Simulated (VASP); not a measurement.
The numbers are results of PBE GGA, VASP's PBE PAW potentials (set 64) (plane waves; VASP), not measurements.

The input files of a VASP run:

INCAR:
```
ISIF  =  2
PREC  =  Accurate
ISMEAR  =  0   # Gaussian
ALGO  =  Normal   # blocked Davidson
ENCUT  =  520
LASPH  =  T   # aspherical one-centre terms
NELM  =  100
LREAL  =  F
SYSTEM  =  BN
LCHARG  =  F
LWAVE  =  F
SIGMA  =  0.05
EDIFF  =  1E-6
GGA  =  PE   # PBE
```

### POSCAR
```
BN
2.5125320
  0.0000000000   0.7144255277   0.6997112873
  0.7202308269   0.0000000000   0.6997112873
  0.7202308269   0.7144255277   0.0000000000
B N
1 1
Direct
  0.0000000000   0.0000000000   0.0000000000
  0.2379560000   0.2620440000   0.2620440000
```

KPOINTS:
```
K-points
0
G
  11 11 11
```

POTCAR, in this order: B N (PBE.64 set). Program: vasp_std.

The resulting files:

**OUTCAR**
```
 ion  position               nearest neighbor table
   1  0.000  0.000  0.000-   2 1.52   2 1.52   2 1.57   2 1.57
   2  0.238  0.262  0.262-   1 1.52   1 1.52   1 1.57   1 1.57
  LATTYP: Found a face centered orthorhombic cell.
 ALAT       =     3.5160940000
 B/A-ratio  =     1.0210290169
 C/A-ratio  =     1.0293257234
 Subroutine PRICEL returns:
 Original cell was already a primitive cell.
 Subroutine GETGRP returns: Found  2 space group operations
The static configuration has the point symmetry C_2 .
The dynamic configuration has the point symmetry C_2 .
 Subroutine INISYM returns: Found  2 space group operations
 Subroutine IBZKPT returns following result:
 Found    366 irreducible k-points:

 Following reciprocal coordinates:
            Coordinates               Weight
  0.000000  0.000000  0.000000      1.000000
  0.090909  0.000000  0.000000      4.000000
  0.000000  0.090909 -0.000000      4.000000
  0.181818 -0.000000  0.000000      4.000000
 -0.000000  0.181818  0.000000      4.000000
  0.272727 -0.000000  0.000000      4.000000
 -0.000000  0.272727  0.000000      4.000000
  0.363636 -0.000000 -0.000000      4.000000
 -0.000000  0.363636  0.000000      4.000000
  0.454545 -0.000000  0.000000      4.000000
 -0.000000  0.454545  0.000000      4.000000
  0.090909  0.090909  0.000000      2.000000
  0.181818  0.090909 -0.000000      4.000000
  0.090909  0.181818  0.000000      4.000000
  0.272727  0.090909 -0.000000      4.000000
  0.090909  0.272727  0.000000      4.000000
  0.363636  0.090909 -0.000000      4.000000
  0.090909  0.363636  0.000000      4.000000
  0.454545  0.090909  0.000000      4.000000
  0.090909  0.454545  0.000000      4.000000
 -0.454545  0.090909  0.000000      4.000000
  0.090909 -0.454545 -0.000000      4.000000
...
```

OSZICAR:
```
       N       E                     dE             d eps       ncg     rms          rms(c)
DAV:   1     0.869097478528E+01    0.86910E+01   -0.53531E+03  6136   0.100E+03
DAV:   2    -0.182285094387E+02   -0.26919E+02   -0.26279E+02  7952   0.175E+02
DAV:   3    -0.184161132710E+02   -0.18760E+00   -0.18760E+00  7000   0.182E+01
DAV:   4    -0.184162658057E+02   -0.15253E-03   -0.15253E-03  8248   0.451E-01
DAV:   5    -0.184162658464E+02   -0.40706E-07   -0.40706E-07  6528   0.577E-03    0.692E+00
DAV:   6    -0.174905393136E+02    0.92573E+00   -0.34242E+00  7664   0.138E+01    0.342E+00
DAV:   7    -0.174058028061E+02    0.84737E-01   -0.11444E-01  7792   0.326E+00    0.196E+00
DAV:   8    -0.173901230892E+02    0.15680E-01   -0.43552E-02  7320   0.193E+00    0.212E-01
DAV:   9    -0.173903545746E+02   -0.23149E-03   -0.53383E-04  6232   0.263E-01    0.792E-02
DAV:  10    -0.173904245824E+02   -0.70008E-04   -0.13338E-04  8544   0.118E-01    0.160E-02
DAV:  11    -0.173904288598E+02   -0.42774E-05   -0.59655E-06  6672   0.250E-02    0.656E-03
DAV:  12    -0.173904289624E+02   -0.10257E-06   -0.99010E-07  3104   0.891E-03
   1 F= -.17390429E+02 E0= -.17390429E+02  d E =-.544144E-17
```

**OUTCAR**
```
------------------------ aborting loop because EDIFF is reached ----------------------------------------
  FORCE on cell =-STRESS in cart. coord.  units (eV):
  Direction    XX          YY          ZZ          XY          YZ          ZX
  --------------------------------------------------------------------------------------
  Total        0.6853765      1.1000195      1.9865448      0.0000000     -0.1510309      0.0000000
  in kB       96.1451646    154.3116211    278.6740953      0.0000000    -21.1867400      0.0000000
  external PRESSURE =     176.3769604 kB  Pullay stress =       0.0000000 kB
  volume of cell :       11.42
      direct lattice vectors                 reciprocal lattice vectors
     0.000000000  1.795017000  1.758047000    -0.276303698  0.278548894  0.284406503
     1.809603000  0.000000000  1.758047000     0.276303698 -0.278548894  0.284406503
     1.809603000  1.795017000  0.000000000     0.276303698  0.278548894 -0.284406503
  FREE ENERGIE OF THE ION-ELECTRON SYSTEM (eV)
  ---------------------------------------------------
  free  energy   TOTEN  =       -17.3904289624 eV

  energy  without entropy=      -17.3904289624  energy(sigma->0) =      -17.39042896
```
(Selected blocks of OUTCAR.)

The compound is BN in the zinc blende structure. The cell was not relaxed at this level, atoms are displaced from their ideal sites.
